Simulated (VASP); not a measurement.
# HfSi₃₁C₃₁: excited state by fixed occupations

HfSi₃₁C₃₁, defect, 63 atoms in the cell. PBE, excited states by fixed occupations; PAW potentials Si, C, Hf_pv (PBE set).

Electron moved: highest filled to lowest empty minority-spin level, shared evenly among levels of one energy; Spin moment (muB): 2.

## Input

INCAR.step1:
```
SYSTEM = HfSi31C31
PREC = Accurate
ENCUT = 450
EDIFF = 1E-6
NELM = 200
ALGO = Normal
ISMEAR = 0
SIGMA = 0.01
LREAL = Auto
LASPH = .True.
LMAXMIX = 4
LORBIT = 11
LWAVE = .True.
LCHARG = .False.
GGA = PE
ISYM = 0
ISPIN = 2
MAGMOM = 0.0317 0.0317 0.0317 0.0317 0.0317 0.0317 0.0317 0.0317 0.0317 0.0317 0.0317 0.0317 0.0317 0.0317 0.0317 0.0317 0.0317 0.0317 0.0317 0.0317 0.0317 0.0317 0.0317 0.0317 0.0317 0.0317 0.0317 0.0317 0.0317 0.0317 0.0317 0.0317 0.0317 0.0317 0.0317 0.0317 0.0317 0.0317 0.0317 0.0317 0.0317 0.0317 0.0317 0.0317 0.0317 0.0317 0.0317 0.0317 0.0317 0.0317 0.0317 0.0317 0.0317 0.0317 0.0317 0.0317 0.0317 0.0317 0.0317 0.0317 0.0317 0.0317 0.0317
NBANDS = 153
IBRION = 2
NSW = 80
EDIFFG = -0.01
NUPDOWN = 2
```

INCAR.step2, as INCAR.step1 but for:
```
- EDIFF = 1E-6
- ALGO = Normal
- ISMEAR = 0
- NBANDS = 153
- IBRION = 2
- NSW = 80
- EDIFFG = -0.01
- NUPDOWN = 2
+ EDIFF = 1E-5
+ ALGO = All
+ ISMEAR = -2
+ NBANDS = 156
+ ISTART = 1
+ LDIAG = .False.
+ FERWE = 130*1 26*0
+ FERDO = 127*1 1*0 1*1 27*0
```

INCAR.step3, as INCAR.step2 but for:
```
+ IBRION = 2
+ NSW = 40
+ EDIFFG = -0.03
+ POTIM = 0.2
```

INCAR.step4, as INCAR.step3 but for:
```
- EDIFF = 1E-5
- ALGO = All
- ISMEAR = -2
- LWAVE = .True.
- NBANDS = 156
- ISTART = 1
- LDIAG = .False.
- IBRION = 2
- NSW = 40
- EDIFFG = -0.03
- POTIM = 0.2
- FERWE = 130*1 26*0
- FERDO = 127*1 1*0 1*1 27*0
+ EDIFF = 1E-6
+ ALGO = Normal
+ ISMEAR = 0
+ LWAVE = .False.
+ NBANDS = 153
+ NUPDOWN = 2
```

KPOINTS:
```
k-points
0
Gamma
  1 1 1
```

POSCAR.step1:
```
HfSi31C31
1.0
    8.7600000000      0.0000000000      0.0000000000
    0.0000000000      8.7600000000      0.0000000000
    0.0000000000      0.0000000000      8.7600000000
Si C Hf
31 31 1
Direct
    0.0013007400      0.2495751700      0.2487854300
    0.2468842000      0.0002335600      0.2489399400
    0.2503577500      0.2502644100     -0.0015804400
    0.0019678900      0.0012366000      0.5009683500
   -0.0013521400      0.2495349000      0.7493756500
    0.2495265300     -0.0012832300      0.7504961700
    0.2502616800      0.2504170900      0.4994224300
    0.0014737700      0.5002143200     -0.0031253700
   -0.0007307200      0.7499349300      0.2511019700
    0.2496567100      0.4997145100      0.2492433600
    0.2507597600      0.7494890600     -0.0006888700
   -0.0008472100      0.5006353700      0.4993915800
   -0.0019131200      0.7507108000      0.7491993900
    0.2504075400      0.5004267000      0.7513739800
    0.2511923900      0.7493435700      0.4998100600
    0.4985269300      0.0019147600      0.0005041400
    0.5015918000      0.2496358500      0.2476607900
    0.7517485300      0.0001063000      0.2501520400
    0.7500633100      0.2507359300      0.0006086000
    0.4981843200      0.0012407500      0.4993961700
    0.4994668400      0.2519719500      0.7510508700
    0.7496139400     -0.0021191700      0.7501845200
    0.7506149000      0.2499080600      0.4985775800
    0.4990973900      0.4985671000      0.0002458900
    0.5009354100      0.7511705500      0.2491641200
    0.7502682900      0.5006325000      0.2494165000
    0.7498304700      0.7524245100      0.0002341600
    0.5010079400      0.4995036100      0.5000476700
    0.4980430000      0.7499713800      0.7513610500
    0.7523960000      0.5013660300      0.7507840800
    0.7500604600      0.7493151000      0.4998170400
    0.1256995800      0.1241037200      0.1260652100
    0.1238765800      0.3729689000      0.3738446400
    0.3730988800      0.1234334100      0.3762923900
    0.3747715200      0.3752495200      0.1263220500
    0.1264373300      0.1244239800      0.6265166300
    0.1254390400      0.3750038000      0.8755046800
    0.3733725700      0.1241026200      0.8748765500
    0.3756960100      0.3745753100      0.6248546600
    0.1261066600      0.6266115300      0.1258757200
    0.1264479700      0.8745384000      0.3746501900
    0.3753634200      0.6246563100      0.3744210800
    0.3768860100      0.8747703400      0.1238972400
    0.1255563900      0.6270956600      0.6250922500
    0.3764056800      0.6245001700      0.8744391400
    0.3742125300      0.8748362900      0.6270962900
    0.6236809400      0.1268689900      0.1238488000
    0.6247330900      0.3759541000      0.3757194800
    0.8753219500      0.1231171600      0.3754135100
    0.8738329200      0.3779325400      0.1247563600
    0.6252154300      0.1236909800      0.6244533300
    0.6235262100      0.3761204700      0.8747009400
    0.8756423100      0.1242185100      0.8744279200
    0.8764705300      0.3738907600      0.6229435600
    0.6254637400      0.6236971100      0.1244983300
    0.6260406200      0.8740655300      0.3760028000
    0.8742223500      0.6267016900      0.3765126700
    0.8744618800      0.8747565900      0.1240503000
    0.6252283100      0.6263118400      0.6233484500
    0.6260473200      0.8734886600      0.8740185800
    0.8729592400      0.6274029100      0.8750670100
    0.8752794000      0.8742281800      0.6262180000
   -0.0024008900      0.0000304400      0.0025190900
```

Commands (each step's output is kept before the next begins):
```
cat potpaw_PBE.64/Si/POTCAR potpaw_PBE.64/C/POTCAR potpaw_PBE.64/Hf_pv/POTCAR > POTCAR
cp INCAR.step1 INCAR
cp POSCAR.step1 POSCAR
mpirun -np 4 vasp_gam > vasp.out
cp CONTCAR POSCAR
cp INCAR.step2 INCAR
mpirun -np 4 vasp_gam > vasp.out
cp INCAR.step3 INCAR
mpirun -np 4 vasp_gam > vasp.out
cp CONTCAR POSCAR
rm WAVECAR CHG
cp INCAR.step4 INCAR
mpirun -np 4 vasp_gam > vasp.out
```

## Result

- Vertical excitation (eV): 1.42
- Zero-phonon line (eV): 1.33
- Vertical emission (eV): 1.20

Limits: The levels moved can belong to the host crystal rather than to the defect; other total spins weren't compared; the defect repeats every 8.8 Å, so neighbours still act on it; the other spin has levels only 0.1 eV apart, so lower excitations exist.

VASP 6.6.1 took 2367 s on 4 cores (Intel Xeon Platinum 8488C (Sapphire Rapids)), a shared host.
